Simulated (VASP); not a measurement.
Method: PBE GGA, VASP's PBE PAW potentials (set 64) (plane waves; VASP).

VASP input:

### KPOINTS
```
kpoints
0
Gamma
  1 1 1
0 0 0
```

### POSCAR
```
ZnS
62.28480
  0.0611275945   0.0000000000   0.0000000000
 -0.0305637973   0.0529380523   0.0000000000
  0.0000000000   0.0000000000   0.5000000000
Zn S
10 10
direct
  0.6666670000   0.3333330000   0.2000000000
  0.3333330000   0.6666670000   0.7000000000
  0.0000000000   0.0000000000   0.8000000000
  0.0000000000   0.0000000000   0.3000000000
  0.6666670000   0.3333330000   0.9000000000
  0.3333330000   0.6666670000   0.4000000000
  0.3333330000   0.6666670000   0.1001000000
  0.6666670000   0.3333330000   0.6001000000
  0.0000000000   0.0000000000   0.0001000000
  0.0000000000   0.0000000000   0.5001000000
  0.6666670000   0.3333330000   0.2749000000
  0.3333330000   0.6666670000   0.7749000000
  0.0000000000   0.0000000000   0.0750000000
  0.0000000000   0.0000000000   0.5750000000
  0.6666670000   0.3333330000   0.6750000000
  0.3333330000   0.6666670000   0.1750000000
  0.0000000000   0.0000000000   0.8749000000
  0.0000000000   0.0000000000   0.3749000000
  0.3333330000   0.6666670000   0.4751000000
  0.6666670000   0.3333330000   0.9751000000
```

### INCAR
```
ALGO = Normal
EDIFF = 1E-6
ENCUT = 300
GGA = PE
ISIF = 2
ISMEAR = 0
LASPH = .True.
LCHARG = .False.
LMAXMIX = 4
LREAL = Auto
LWAVE = .False.
NELM = 100
PREC = Accurate
SIGMA = 0.01
SYSTEM = ZnS
```

POTCAR, in this order: Zn S (PBE.64 set). Program: vasp_std.

Output

### OUTCAR
```
 ion  position               nearest neighbor table
   1  0.667  0.333  0.200-  16 2.33  16 2.33  16 2.33  11 2.33
   2  0.333  0.667  0.700-  15 2.33  15 2.33  15 2.33  12 2.33
   3  0.000  0.000  0.800-  17 2.33  12 2.33  12 2.33  12 2.33
   4  0.000  0.000  0.300-  18 2.33  11 2.33  11 2.33  11 2.33
   5  0.667  0.333  0.900-  17 2.33  17 2.33  17 2.33  20 2.34
   6  0.333  0.667  0.400-  18 2.33  18 2.33  18 2.33  19 2.34
   7  0.333  0.667  0.100-  16 2.33  13 2.33  13 2.33  13 2.33
   8  0.667  0.333  0.600-  15 2.33  14 2.33  14 2.33  14 2.33
   9  0.000  0.000  0.000-  20 2.33  20 2.33  20 2.33  13 2.33
  10  0.000  0.000  0.500-  19 2.33  19 2.33  19 2.33  14 2.33
  11  0.667  0.333  0.275-   1 2.33   4 2.33   4 2.33   4 2.33
  12  0.333  0.667  0.775-   2 2.33   3 2.33   3 2.33   3 2.33
  13  0.000  0.000  0.075-   9 2.33   7 2.33   7 2.33   7 2.33
  14  0.000  0.000  0.575-  10 2.33   8 2.33   8 2.33   8 2.33
  15  0.667  0.333  0.675-   2 2.33   2 2.33   2 2.33   8 2.33
  16  0.333  0.667  0.175-   1 2.33   1 2.33   1 2.33   7 2.33
  17  0.000  0.000  0.875-   3 2.33   5 2.33   5 2.33   5 2.33
  18  0.000  0.000  0.375-   4 2.33   6 2.33   6 2.33   6 2.33
  19  0.333  0.667  0.475-  10 2.33  10 2.33  10 2.33   6 2.34
  20  0.667  0.333  0.975-   9 2.33   9 2.33   9 2.33   5 2.34
  LATTYP: Found a hexagonal cell.
 ALAT       =     3.8073200000
 C/A-ratio  =     8.1796119055
 Subroutine PRICEL returns:
 Original cell was already a primitive cell.
 Subroutine GETGRP returns: Found 12 space group operations
The static configuration has the point symmetry C_3v.
 The point group associated with its full space group is C_6v.
The dynamic configuration has the point symmetry C_3v.
 Subroutine INISYM returns: Found 12 space group operations
 Subroutine IBZKPT returns following result:
 Found      1 irreducible k-points:

 Following reciprocal coordinates:
            Coordinates               Weight
  0.000000  0.000000  0.000000      1.000000
   k-points           NKPTS =      1   k-points in BZ     NKDIM =      1   number of bands    NBANDS=    108
   number of dos      NEDOS =    301   number of ions     NIONS =     20
   total plane-waves  NPLWV = 103680
   dimension x,y,z NGX =    24 NGY =   24 NGZ =  180
   dimension x,y,z NGXF=    48 NGYF=   48 NGZF=  360
   ions per type =              10  10
   PREC   = accura    normal or accurate (medium, high low for compatibility)
   ISTART =      0    job   : 0-new  1-cont  2-samecut
   ICHARG =      2    charge: 1-file 2-atom 10-const
   ISPIN  =      1    spin polarized calculation?
   LNONCOLLINEAR =      F non collinear calculations
   LSORBIT =      F    spin-orbit coupling
   INIWAV =      1    electr: 0-lowe 1-rand  2-diag
   ENCUT  =  300.0 eV  22.05 Ry    4.70 a.u.   5.38  5.38 43.98*2*pi/ulx,y,z
   NELM   =    100;   NELMIN=  2; NELMDL= -5     # of ELM steps
   EDIFF  = 0.1E-05   stopping-criterion for ELM
   LREAL  =      T    real-space projection
   NLSPLINE    = F    spline interpolate recip. space projectors
   LMAXMIX     =    4 max onsite mixed and CHGCAR
   VOSKOWN=      0    Vosko Wilk Nusair interpolation
   EDIFFG = 0.1E-04   stopping-criterion for IOM
   NSW    =      0    number of steps for IOM
   NBLOCK =      1;   KBLOCK =      1    inner block; outer block
   IBRION =     -1    ionic relax: 0-MD 1-quasi-New 2-CG
   NFREE  =      0    steps in history (QN), initial steepest desc. (CG)
   ISIF   =      2    stress and relaxation
   ISYM   =      2    0-nonsym 1-usesym 2-fastsym
   TEIN   =    0.0    initial temperature
   TEBEG  =    0.0;   TEEND  =   0.0 temperature during run
   SMASS  =  -3.00    Nose mass-parameter (am)
   PSTRESS=    0.0 pullay stress
   NELECT =     180.0000    total number of electrons
   EFERMI =   0.00;   METHOD = LEGACY
   ISMEAR =     0;   SIGMA  =   0.01  broadening in eV -4-tet -1-fermi 0-gaus
   IALGO  =     38    algorithm
   LDIAG  =      T    sub-space diagonalisation (order eigenvalues)
   IMIX   =      4    mixing-type and parameters
     AMIX     =   0.40;   BMIX     =  1.00
...
```

OSZICAR:
```
       N       E                     dE             d eps       ncg     rms          rms(c)
DAV:   1     0.142813296440E+04    0.14281E+04   -0.59174E+04   216   0.141E+03
DAV:   2     0.211717150223E+03   -0.12164E+04   -0.11715E+04   224   0.371E+02
DAV:   3    -0.722445128973E+01   -0.21894E+03   -0.21242E+03   252   0.142E+02
DAV:   4    -0.207548214174E+02   -0.13530E+02   -0.13353E+02   228   0.368E+01
DAV:   5    -0.211141861350E+02   -0.35936E+00   -0.35829E+00   256   0.563E+00    0.370E+01
DAV:   6    -0.851404350066E+01    0.12600E+02   -0.21854E+01   328   0.478E+01    0.304E+01
DAV:   7    -0.860546783436E+01   -0.91424E-01   -0.30886E+01   264   0.148E+01    0.115E+01
DAV:   8    -0.806342253399E+01    0.54205E+00   -0.53146E+00   272   0.111E+01    0.595E+00
DAV:   9    -0.807738357335E+01   -0.13961E-01   -0.41452E-01   272   0.458E+00    0.109E+00
DAV:  10    -0.806132901158E+01    0.16055E-01   -0.11341E-01   280   0.163E+00    0.466E-01
DAV:  11    -0.806367357069E+01   -0.23446E-02   -0.13542E-02   256   0.714E-01    0.591E-01
DAV:  12    -0.806496555038E+01   -0.12920E-02   -0.18462E-03   232   0.255E-01    0.218E-01
DAV:  13    -0.806504447135E+01   -0.78921E-04   -0.60262E-04   264   0.222E-01    0.647E-02
DAV:  14    -0.806505970565E+01   -0.15234E-04   -0.78828E-05   264   0.554E-02    0.331E-02
DAV:  15    -0.806508886218E+01   -0.29157E-04   -0.24219E-05   248   0.273E-02    0.112E-02
DAV:  16    -0.806509740611E+01   -0.85439E-05   -0.13620E-05   240   0.203E-02    0.191E-02
DAV:  17    -0.806509772460E+01   -0.31848E-06   -0.10691E-06   152   0.801E-03
   1 F= -.80650977E+01 E0= -.80650977E+01  d E =-.212380E-23
```

File OUTCAR:
```
------------------------ aborting loop because EDIFF is reached ----------------------------------------
  FORCE on cell =-STRESS in cart. coord.  units (eV):
  Direction    XX          YY          ZZ          XY          YZ          ZX
  --------------------------------------------------------------------------------------
  Total       91.5419438     91.5419527     35.8410274      0.0000000      0.0000000      0.0000000
  in kB      375.1536886    375.1537249    146.8823261      0.0000000      0.0000000      0.0000000
  external PRESSURE =     299.0632465 kB  Pullay stress =       0.0000000 kB
  volume of cell :      390.95
      direct lattice vectors                 reciprocal lattice vectors
     3.807320000  0.000000000  0.000000000     0.262651944  0.151642163  0.000000000
    -1.903660000  3.297236000  0.000000000     0.000000000  0.303284327  0.000000000
     0.000000000  0.000000000 31.142400000     0.000000000  0.000000000  0.032110563
  FREE ENERGIE OF THE ION-ELECTRON SYSTEM (eV)
  ---------------------------------------------------
  free  energy   TOTEN  =        -8.0650977246 eV

  energy  without entropy=       -8.0650977246  energy(sigma->0) =       -8.06509772
```
(Selected blocks of OUTCAR.)

### OUTCAR
```
 val. band max:        3.0721350145   @ k =   0.0000   0.0000   0.0000

 cond. band min:       4.8027222830   @ k =   0.0000   0.0000   0.0000


 Fermi energy:         3.1428615892

 k-point     1 :       0.0000    0.0000    0.0000
  band No.  band energies     occupation
      1     -10.1916      2.00000
      2     -10.1134      2.00000
      3     -10.1007      2.00000
      4      -9.8752      2.00000
      5      -9.8701      2.00000
      6      -9.5542      2.00000
      7      -9.5478      2.00000
      8      -9.2640      2.00000
      9      -9.2497      2.00000
     10      -9.1344      2.00000
     11      -4.1083      2.00000
     12      -4.1049      2.00000
     13      -4.0934      2.00000
     14      -4.0833      2.00000
     15      -4.0717      2.00000
     16      -4.0368      2.00000
     17      -4.0368      2.00000
     18      -4.0315      2.00000
     19      -4.0315      2.00000
     20      -4.0125      2.00000
     21      -4.0125      2.00000
     22      -3.9951      2.00000
     23      -3.9951      2.00000
     24      -3.9871      2.00000
     25      -3.9816      2.00000
     26      -3.9816      2.00000
     27      -3.9783      2.00000
     28      -3.9576      2.00000
     29      -3.9576      2.00000
     30      -3.9508      2.00000
     31      -3.9508      2.00000
     32      -3.9354      2.00000
     33      -3.9354      2.00000
     34      -3.9255      2.00000
     35      -3.9255      2.00000
     36      -3.9220      2.00000
     37      -3.9220      2.00000
     38      -3.7355      2.00000
     39      -3.7323      2.00000
     40      -3.6438      2.00000
     41      -3.6438      2.00000
     42      -3.6437      2.00000
     43      -3.6437      2.00000
     44      -3.6401      2.00000
     45      -3.6401      2.00000
     46      -3.6367      2.00000
     47      -3.6367      2.00000
     48      -3.6341      2.00000
     49      -3.6341      2.00000
     50      -3.6313      2.00000
     51      -3.6313      2.00000
...
```

At this cut-off the stress carries a Pulay error, which pulls relaxed volumes low.

The structure comes from a computed database's ZnS entry; how it stands against other phases isn't given here. The cell was not relaxed at this level. The k-mesh is coarse (spacing up to 1.91 per Å, 2π included), so the numbers may not be converged in it. The run is one of a series of settings (KPOINTS 1×1×1 Γ-centred mesh against the base run), some of them coarse on purpose.
